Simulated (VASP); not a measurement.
## LiBeZnBTeO3 (an interface model): single point with PBE

The system is LiBeZnBTeO3 (an interface model).

```
Li Be B O Zn Te
1.0
     7.68182    0.14648    0.04840
     0.00295    4.39930   -0.02168
     0.04884   -0.03405    7.34605
Li Be B O Zn Te
2 2 2 6 2 2
Direct
  0.90665 0.19674 0.32629
  0.54256 0.70356 0.38152
  0.19684 0.21968 0.25938
  0.59939 0.01905 0.19118
  0.13299 0.60550 0.21036
  0.72216 0.50886 0.08643
  0.06101 0.87776 0.18565
  0.75533 0.24676 0.18091
  0.25337 0.41618 0.10671
  0.59013 0.71176 0.09557
  0.43568 0.13713 0.31251
  0.06019 0.45451 0.36594
  0.31165 0.16571 0.53677
  0.84863 0.15659 0.87799
  0.69948 0.18236 0.58563
  0.22350 0.13855 0.84645
```

The cell was built by a generator and needn't be a form met in nature.

```yaml
Program: VASP 6.6.1
Task: single point
Functional: PBE
Potentials_or_basis: VASP PAW PBE potentials, release 64 (Li_sv, Be, B, O, Zn, Te)
Cutoff: 520 eV
k_mesh: 2 × 3 × 2
Occupations: fermi-dirac, width 0.05 eV
Spin: no spin polarisation
```

```yaml
Largest_force: 3.735 eV/Å
Band_gap_on_the_k_mesh: none (metal or under the smearing width)
```

Forces on the atoms (eV/Å):
```
Li   1.338 -1.714  1.325
Li  -0.567 -1.105  0.984
Be   0.469 -3.685 -0.384
Be  -1.660  1.918 -0.036
B   -1.162  0.978 -0.024
B   -0.496 -0.618 -1.089
O    1.035  2.798 -0.041
O   -2.203  0.899 -2.183
O   -1.493  3.087  0.759
O    1.545 -0.263  0.981
O   -0.388 -1.333 -0.571
O    3.250 -0.601 -0.825
Zn   0.920  0.129  0.386
Zn   1.556  0.556 -0.206
Te  -0.927 -0.119  0.969
Te  -1.215 -0.928 -0.046
```

Levels at points of the mesh, in eV from the Fermi level:
| k point | band 40 | band 41 | band 42 | band 43 | band 44 | band 45 | band 46 | band 47 | band 48 | band 49 |
| --- | --- | --- | --- | --- | --- | --- | --- | --- | --- | --- |
| (0.00, 0.00, 0.00) | -1.96 | -0.93 | -0.59 | -0.25 | -0.19 | 0.44 | 2.13 | 2.71 | 3.02 | 3.79 |
| (0.50, 0.00, 0.00) | -1.50 | -1.09 | -0.61 | -0.40 | -0.04 | 0.41 | 2.05 | 2.79 | 2.97 | 3.54 |
| (0.00, 0.00, 0.50) | -1.98 | -1.32 | -0.47 | -0.19 | 0.43 | 0.61 | 2.35 | 2.77 | 3.00 | 3.89 |
| (0.50, 0.00, 0.50) | -1.79 | -1.21 | -0.62 | -0.23 | 0.34 | 0.59 | 2.46 | 2.68 | 3.08 | 3.52 |

It took 110 s on 1 thread of Intel(R) Xeon(R) 6975P-C (Granite Rapids), with other jobs on the host, peak memory 0.4 GiB.

Caveat: the k mesh is coarse (spacing up to 0.48 Å⁻¹), so the values aren't converged. The run has no spin-orbit coupling, so splittings on Te are missing.
